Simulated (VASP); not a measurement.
## Ba: surface energy and work function by face

How do surface energy, work function and relaxation of Ba depend on the face?

Calculated with VASP 6.6.1; PBEsol; plane waves and PAW (Ba_sv).

### Step 1. The starting structure

The structure is cubic, space group Im-3m (No. 229). Conventional cell: a = 5.020 Å, b = 5.020 Å, c = 5.020 Å, α = 90.00°, β = 90.00°, γ = 90.00°. Ba has 8 Ba at 4.35 Å nearest.

As a file:

```cif
data_structure
_symmetry_space_group_name_H-M 'P 1'
_symmetry_Int_Tables_number 1
_cell_length_a 4.3474
_cell_length_b 4.3474
_cell_length_c 4.3474
_cell_angle_alpha 109.471
_cell_angle_beta 109.471
_cell_angle_gamma 109.471
_cell_volume 63.25
loop_
_atom_site_label
_atom_site_type_symbol
_atom_site_fract_x
_atom_site_fract_y
_atom_site_fract_z
_atom_site_occupancy
Ba1 Ba 0.00000 0.00000 0.00000 1
```

### Step 2. The bulk reference, job relaxation, k-mesh 11×11×11

The bulk crystal is relaxed first, so that the slabs are cut at this functional's lattice.

File INCAR:

```
SYSTEM = Ba
PREC = Accurate
ENCUT = 420
EDIFF = 1E-06
NELM = 120
ISMEAR = 1
SIGMA = 0.15
LREAL = .FALSE.
ALGO = Normal
GGA = PS
NBANDS = 11
LORBIT = 11
LWAVE = .FALSE.
LCHARG = .FALSE.
KPAR = 4
IBRION = 2
NSW = 30
ISIF = 3
EDIFFG = -0.01
POTIM = 0.4
```

File POSCAR:

```
Ba
1.0
   -2.5100000000      2.5100000000      2.5100000000
    2.5100000000     -2.5100000000      2.5100000000
    2.5100000000      2.5100000000     -2.5100000000
Ba
1
Direct
    0.0000000000      0.0000000000      0.0000000000
```

File KPOINTS:

```
Automatic mesh
0
Gamma
11 11 11
0 0 0
```

The projector-augmented-wave data sets are Ba_sv (PBE family, release 64).

Launch:

```bash
$ mpirun -np 4 vasp_std
```

The log of the run:

```text
[banner, memory and clock lines left out]
running    4 mpi-ranks, on    1 nodes
 distrk:  each k-point on    1 cores,    4 groups
 distr:  one band on    1 cores,    1 groups

 POSCAR found type information on POSCAR Ba
 POSCAR found :  1 types and       1 ions
|                                                                             |
|               ----> ADVICE to this user running VASP <----                  |
|                                                                             |
|     You enforced a specific xc type in the INCAR file but a different       |
|     [... a line on the potential file left out ...]
|     I HOPE YOU KNOW WHAT YOU ARE DOING!                                     |
|                                                                             |

 LDA part: xc-table for (Slater+PW92), standard interpolation
 POSCAR, INCAR and KPOINTS ok, starting setup
 FFT: planning ... GRIDC
 FFT: planning ... GRID_SOFT
 FFT: planning ... GRID
 WAVECAR not read
 entering main loop
       N       E                     dE             d eps       ncg     rms          rms(c)
DAV:   1     0.480405354301E+02    0.48041E+02   -0.38041E+03  1232   0.631E+02
DAV:   2     0.553693689924E-01   -0.47985E+02   -0.46767E+02  1502   0.129E+02
DAV:   3    -0.207987907651E+01   -0.21352E+01   -0.21224E+01  1560   0.275E+01
DAV:   4    -0.213884555967E+01   -0.58966E-01   -0.58886E-01  1589   0.439E+00
DAV:   5    -0.214104799789E+01   -0.22024E-02   -0.22024E-02  1648   0.663E-01    0.157E+00
DAV:   6    -0.214043461628E+01    0.61338E-03   -0.32315E-03  1533   0.512E-01    0.927E-01
DAV:   7    -0.214018784526E+01    0.24677E-03   -0.51972E-03  1454   0.686E-01    0.400E-02
DAV:   8    -0.214028449545E+01   -0.96650E-04   -0.28534E-04  1953   0.889E-02    0.210E-02
DAV:   9    -0.214028843901E+01   -0.39436E-05   -0.37887E-06  1466   0.182E-02    0.538E-03
DAV:  10    -0.214028889433E+01   -0.45532E-06   -0.20528E-06  1455   0.918E-03
   1 F= -.21402889E+01 E0= -.21412273E+01  d E =-.214029E+01
 curvature:   0.00 expect dE= 0.000E+00 dE for cont linesearch  0.000E+00
 trial: gam= 0.00000 g(F)=  0.385E-62 g(S)=  0.759E-02 ort = 0.000E+00 (trialstep = 0.100E+01)
 search vector abs. value=  0.759E-02
 bond charge predicted
       N       E                     dE             d eps       ncg     rms          rms(c)
DAV:   1    -0.219858854369E+01   -0.58300E-01   -0.14964E+00  1393   0.845E+00    0.100E+00
DAV:   2    -0.215800540984E+01    0.40583E-01   -0.80284E-02  1349   0.228E+00    0.480E-01
DAV:   3    -0.214578251356E+01    0.12223E-01   -0.71279E-02  1816   0.157E+00    0.165E-01
DAV:   4    -0.214592891502E+01   -0.14640E-03   -0.51982E-04  1382   0.187E-01    0.115E-01
DAV:   5    -0.214647387731E+01   -0.54496E-03   -0.18910E-04  1477   0.998E-02    0.718E-03
DAV:   6    -0.214647749477E+01   -0.36175E-05   -0.19454E-05  1545   0.187E-02    0.734E-03
DAV:   7    -0.214647789955E+01   -0.40478E-06   -0.72248E-07  1037   0.683E-03
   2 F= -.21464779E+01 E0= -.21475393E+01  d E =-.618901E-02
[...]
3 F= -.21501037E+01 E0= -.21512721E+01  d E =-.981477E-02
 curvature:  -1.29 expect dE=-0.432E-04 dE for cont linesearch -0.432E-04
 ZBRENT: extrapolating
 opt :   2.5416  next Energy=    -2.150145 (dE=-0.986E-02)
 bond charge predicted
       N       E                     dE             d eps       ncg     rms          rms(c)
DAV:   1    -0.215161223447E+01   -0.15084E-02   -0.41958E-02  1379   0.142E+00    0.169E-01
DAV:   2    -0.215046780977E+01    0.11444E-02   -0.23213E-03  1355   0.388E-01    0.808E-02
DAV:   3    -0.215011896666E+01    0.34884E-03   -0.20037E-03  1814   0.264E-01    0.285E-02
DAV:   4    -0.215012376878E+01   -0.48021E-05   -0.15015E-05  1388   0.318E-02    0.201E-02
DAV:   5    -0.215014335002E+01   -0.19581E-04   -0.57137E-06  1449   0.174E-02    0.146E-03
DAV:   6    -0.215014361011E+01   -0.26010E-06   -0.47619E-07   872   0.318E-03
   4 F= -.21501436E+01 E0= -.21513211E+01  d E =-.985472E-02
 curvature:  -1.24 expect dE=-0.253E-09 dE for cont linesearch -0.253E-09
 trial: gam=-0.00016 g(F)=  0.165E-61 g(S)=  0.204E-09 ort = 0.124E-05 (trialstep = 0.131E+01)
 search vector abs. value=  0.100E-09
 reached required accuracy - stopping structural energy minimisation
```

Elapsed: 21 s, on 4 MPI ranks of Intel Xeon Platinum 8488C (Sapphire Rapids), shared host; peak memory 0.72 GiB; 69 s of CPU time.

Lines that name or quote the potential files are left out of all logs, and their timing lines are given in words.

OUTCAR, selected parts (step 2):

```text
ion  position               nearest neighbor table
   1  0.000  0.000  0.000-

  LATTYP: Found a body centered cubic cell.
 ALAT       =     5.0200000000

 Subroutine GETGRP returns: Found 48 space group operations
 (whereof 48 operations were pure point group operations)

The static configuration has the point symmetry O_h .

 Found     56 irreducible k-points:

   k-points           NKPTS =     56   k-points in BZ     NKDIM =     56   number of bands    NBANDS=     11

   dimension x,y,z NGX =    30 NGY =   30 NGZ =   30
   dimension x,y,z NGXF=    60 NGYF=   60 NGZF=   60

   ENCUT  =  420.0 eV  30.87 Ry    5.56 a.u.   7.26  7.26  7.26*2*pi/ulx,y,z

   NELECT =      10.0000    total number of electrons

 k-points in reciprocal lattice and weights: Automatic mesh
   0.00000000  0.00000000  0.00000000       0.001
   0.09090909  0.00000000  0.00000000       0.009
   0.18181818  0.00000000  0.00000000       0.009
   0.27272727  0.00000000  0.00000000       0.009
   0.36363636  0.00000000  0.00000000       0.009
   0.45454545  0.00000000  0.00000000       0.009
   0.09090909  0.09090909  0.00000000       0.018
   0.18181818  0.09090909  0.00000000       0.036
   0.27272727  0.09090909 -0.00000000       0.036
[...]
-0.45454545 -0.45454545  0.36363636       0.006
  -0.45454545  0.45454545  0.45454545       0.005

 average (electrostatic) potential at core
       1 -38.9585

 E-fermi :   1.7443

 k-point     1 :       0.0000    0.0000    0.0000
  band No.  band energies     occupation
      1     -26.9615      2.00000
      2     -11.8454      2.00000
      3     -11.8454      2.00000
      4     -11.8454      2.00000
      5      -1.0241      2.00000
      6       3.6680     -0.00000
      7       3.6680     -0.00000
      8       3.6680     -0.00000
      9       5.2063      0.00000
     10       5.2063      0.00000
    ...

 k-point     2 :       0.0909    0.0000    0.0000
  band No.  band energies     occupation
      1     -26.9568      2.00000
      2     -11.8961      2.00000
      3     -11.8607      2.00000
      4     -11.8458      2.00000
      5      -0.8550      2.00000
      6       3.5303     -0.00000
      7       3.5935     -0.00000
      8       3.8408     -0.00000
      9       4.9858      0.00000
     10       5.1930      0.00000
    ...

 k-point     3 :       0.1818    0.0000    0.0000
  band No.  band energies     occupation
      1     -26.9441      2.00000
      2     -12.0281      2.00000
      3     -11.9012      2.00000
      4     -11.8469      2.00000
      5      -0.3937      2.00000
      6       3.2113     -0.00000
      7       3.2790     -0.00000
      8       4.3488     -0.00000
      9       4.8347      0.00000
     10       5.1980      0.00000
    ...

  Total       -0.0000420     -0.0000420     -0.0000420      0.0000000      0.0000000     -0.0000000
  in kB       -0.0011472     -0.0011472     -0.0011472      0.0000000      0.0000000     -0.0000000
  external PRESSURE =      -0.0011472 kB  Pullay stress =       0.0000000 kB

  energy-cutoff  :      420.00
  volume of cell :       58.61
      direct lattice vectors                 reciprocal lattice vectors
    -2.446968678  2.446968678  2.446968678     0.000000000  0.204334450  0.204334450
     2.446968678 -2.446968678  2.446968678     0.204334450  0.000000000  0.204334450
     2.446968678  2.446968678 -2.446968678     0.204334450  0.204334450  0.000000000

 POSITION                                       TOTAL-FORCE (eV/Angst)
 -----------------------------------------------------------------------------------
      2.44697      2.44697     -2.44697        -0.000000      0.000000     -0.000000
 -----------------------------------------------------------------------------------
    total drift:                                0.000000      0.000000     -0.000000

  FREE ENERGIE OF THE ION-ELECTRON SYSTEM (eV)
  ---------------------------------------------------
  free  energy   TOTEN  =        -2.1501436101 eV

  energy  without entropy=       -2.1536760452  energy(sigma->0) =       -2.15132109

 reached required accuracy - stopping structural energy minimisation

 total charge
# of ion       s       p       d       tot
------------------------------------------
    1        2.071   5.532   0.300   7.903

[... 3 further parts left out ...]
```

The k-mesh is coarse for a metal. Harder data sets than Ba_sv exist (the GW ones), and pressures, volumes and forces can shift noticeably with them. The PAW data sets were made with PBE, which is usual practice but a small mismatch for other functionals. The run keeps the 48 symmetry operations of its start, so it cannot find a distortion of lower symmetry.

Step by step:

| step | energy less that of the first step (eV) | largest force (eV/Å) | pressure (GPa) | volume (Å³) |
| --- | --- | --- | --- | --- |
| 1 | 0.0000 | 0.0000 | -0.65 | 63.25 |
| 2 | -0.0062 | 0.0000 | -0.41 | 61.40 |
| 3 | -0.0098 | 0.0000 | -0.05 | 58.90 |
| 4 | -0.0099 | 0.0000 | 0.00 | 58.61 |

```
conventional cell, symmetrised  before  after  change
                         a (Å)   5.020  4.894  -2.5 %
                         b (Å)   5.020  4.894  -2.5 %
                         c (Å)   5.020  4.894  -2.5 %
              volume (Å³/atom)   63.25  58.61  -7.3 %
```

Final coordinates:

```xyz
1
Lattice="-2.4470 2.4470 2.4470 2.4470 -2.4470 2.4470 2.4470 2.4470 -2.4470" Properties=species:S:1:pos:R:3 pbc="T T T"
Ba    0.0000    0.0000    0.0000
```

Numbers from this step:

```
electronic cycles       : 32
electrons               : 10
free energy (TOTEN)     : -2.150 eV
energy at zero smearing : -2.151 eV
Fermi energy            : 1.744 eV
metallic                : yes
```

The run ended after 4 ionic steps, 0.010 eV below its first step, once forces and stress met EDIFFG = -0.01.

Energy at zero smearing: -2.15132 eV.

### Step 3. The bulk reference, job self-consistent run, k-mesh 13×13×13

File INCAR:

```
SYSTEM = Ba
PREC = Normal
ENCUT = 320
EDIFF = 1E-06
NELM = 120
ISMEAR = 1
SIGMA = 0.15
LREAL = .FALSE.
ALGO = Fast
GGA = PS
NBANDS = 11
LORBIT = 11
LWAVE = .FALSE.
LCHARG = .FALSE.
KPAR = 4
```

File POSCAR:

```
Ba
1.0
   -2.4469686781      2.4469686781      2.4469686781
    2.4469686781     -2.4469686781      2.4469686781
    2.4469686781      2.4469686781     -2.4469686781
Ba
1
Direct
    0.0000000000      0.0000000000      0.0000000000
```

File KPOINTS:

```
Automatic mesh
0
Gamma
13 13 13
0 0 0
```

Launch:

```bash
$ mpirun -np 4 vasp_std
```

The log of the run:

```text
[banner, memory and clock lines left out]
running    4 mpi-ranks, on    1 nodes
 distrk:  each k-point on    1 cores,    4 groups
 distr:  one band on    1 cores,    1 groups

 POSCAR found type information on POSCAR Ba
 POSCAR found :  1 types and       1 ions
 [... a notice as in an earlier step ...]

 LDA part: xc-table for (Slater+PW92), standard interpolation
 POSCAR, INCAR and KPOINTS ok, starting setup
 FFT: planning ... GRIDC
 FFT: planning ... GRID_SOFT
 FFT: planning ... GRID
 WAVECAR not read
 entering main loop
       N       E                     dE             d eps       ncg     rms          rms(c)
DAV:   1     0.385754947492E+02    0.38575E+02   -0.32904E+03  1872   0.510E+02
DAV:   2    -0.518760513624E+00   -0.39094E+02   -0.38030E+02  2217   0.117E+02
DAV:   3    -0.211130098305E+01   -0.15925E+01   -0.15805E+01  2402   0.228E+01
DAV:   4    -0.215059170377E+01   -0.39291E-01   -0.39247E-01  2293   0.351E+00
DAV:   5    -0.215193967562E+01   -0.13480E-02   -0.13478E-02  2499   0.495E-01    0.175E+00
RMM:   6    -0.214994116700E+01    0.19985E-02   -0.30394E-03  2011   0.535E-01    0.104E+00
RMM:   7    -0.214883600078E+01    0.11052E-02   -0.75337E-03  2267   0.819E-01    0.371E-02
RMM:   8    -0.214910610829E+01   -0.27011E-03   -0.16886E-03  2636   0.195E-01    0.222E-02
RMM:   9    -0.214912454299E+01   -0.18435E-04   -0.14599E-04  2712   0.505E-02    0.164E-02
RMM:  10    -0.214912726697E+01   -0.27240E-05   -0.23572E-05  2737   0.262E-02    0.300E-03
RMM:  11    -0.214912749229E+01   -0.22532E-06   -0.41940E-06  2170   0.788E-03
   1 F= -.21491275E+01 E0= -.21489336E+01  d E =-.581649E-03
```

It took 4.6 s on 4 MPI ranks; peak memory 0.52 GiB; 14 s of CPU time.

Parts of OUTCAR (step 3):

```text
  LATTYP: Found a body centered cubic cell.
 ALAT       =     4.8939373562

The static configuration has the point symmetry O_h .

 Found     84 irreducible k-points:

   k-points           NKPTS =     84   k-points in BZ     NKDIM =     84   number of bands    NBANDS=     11

   dimension x,y,z NGX =    20 NGY =   20 NGZ =   20
   dimension x,y,z NGXF=    40 NGYF=   40 NGZF=   40

   ENCUT  =  320.0 eV  23.52 Ry    4.85 a.u.   6.18  6.18  6.18*2*pi/ulx,y,z

   NELECT =      10.0000    total number of electrons

 E-fermi :   1.7547

 k-point     1 :       0.0000    0.0000    0.0000
  band No.  band energies     occupation
      1     -26.9614      2.00000
      2     -11.8455      2.00000
      3     -11.8455      2.00000
      4     -11.8455      2.00000
      5      -1.0239      2.00000
      6       3.6685     -0.00000
      7       3.6685     -0.00000
      8       3.6685     -0.00000
      9       5.2064      0.00000
     10       5.2064      0.00000
    ...

 k-point     2 :       0.0769    0.0000    0.0000
  band No.  band energies     occupation
      1     -26.9580      2.00000
      2     -11.8821      2.00000
      3     -11.8565      2.00000
      4     -11.8457      2.00000
      5      -0.9020      2.00000
      6       3.5679     -0.00000
      7       3.6182     -0.00000
      8       3.7925     -0.00000
      9       5.0340      0.00000
     10       5.1959      0.00000
    ...

  Total        0.0044602      0.0044602      0.0044602      0.0000000      0.0000000      0.0000000
  in kB        0.1219328      0.1219328      0.1219328      0.0000000      0.0000000      0.0000000
  external PRESSURE =       0.1219328 kB  Pullay stress =       0.0000000 kB

  energy-cutoff  :      320.00
  volume of cell :       58.61
      direct lattice vectors                 reciprocal lattice vectors
    -2.446968678  2.446968678  2.446968678     0.000000000  0.204334450  0.204334450
     2.446968678 -2.446968678  2.446968678     0.204334450  0.000000000  0.204334450
     2.446968678  2.446968678 -2.446968678     0.204334450  0.204334450  0.000000000

 POSITION                                       TOTAL-FORCE (eV/Angst)
 -----------------------------------------------------------------------------------
      0.00000      0.00000      0.00000         0.000000      0.000000     -0.000000
 -----------------------------------------------------------------------------------
    total drift:                                0.000000      0.000000      0.000000

  FREE ENERGIE OF THE ION-ELECTRON SYSTEM (eV)
  ---------------------------------------------------
  free  energy   TOTEN  =        -2.1491274923 eV

  energy  without entropy=       -2.1485458435  energy(sigma->0) =       -2.14893361

[... 3 parts as in an earlier step ...]

[... 6 further parts left out ...]
```

This step gave:

| Quantity | Value |
| --- | --- |
| electronic cycles | 11 |
| free energy (TOTEN) | -2.149 eV |
| energy at zero smearing | -2.149 eV |
| Fermi energy | 1.755 eV |

Energy at zero smearing: -2.14893 eV.

The run ends at a pressure of 0.01 GPa.

(Continued in part 2 of 6.)

[Lines on the potential files, build, host, timing and source positions are cut from VASP's logs without a mark.]

[Logs are printed without paths, hosts, clocks, repeated set-up lines and the standing remarks that a program may print on its own settings, such as how far it seeks lower states.]

[Hosts, paths, dates, database ids (printed as entryN), source tags and the programs' standing remarks are cut or masked in the printed files.]

[Runs that stopped without an error message from VASP are left out.]

[In band tables of VASP the shares of atoms and orbitals are scaled to a sum of 1 inside the atoms' spheres.]
